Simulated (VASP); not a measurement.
A cell of EuS (rock salt) near equilibrium:

```
EuS
1.0
    0.00000     2.93793     2.93793
    2.93793     0.00000     2.93793
    2.93793     2.93793     0.00000
Eu S
1 1
Direct
  0.00000   0.00000   0.00000
  0.50000   0.50000   0.50000
```

Computed with PBE GGA, VASP's PBE PAW potentials (set 64) (plane waves; VASP 6.6.1).

The 4f electrons are frozen in the core of the lanthanide potential, so 4f levels, which can set the real gap, and their magnetism are missing.

| run | ΔE (meV/atom) | σxx | σyy | σzz | largest shear component, with its sign (GPa) | gap (eV) |
|---|---|---|---|---|---|---|
| as it is | 0.0 | 0.00 | 0.00 | 0.00 | 0.00 | 2.01 |
| after one change | 0.9 | 0.00 | 0.00 | 0.00 | 0.55 | 1.97 |
Stress is in GPa, positive when the cell is compressed; gaps are those on the k-mesh, and 0.00 means metallic.

Task: What was changed between the two runs?
A) biaxial strain of +2.0 % in the xz plane
B) uniaxial strain of -0.5 % along z
C) shear strain γ_yz = -2.0 %
D) biaxial strain of -2.0 % in the xz plane

Result: C, shear strain γ_yz = -2.0 %

The compound is EuS in the rock salt structure.
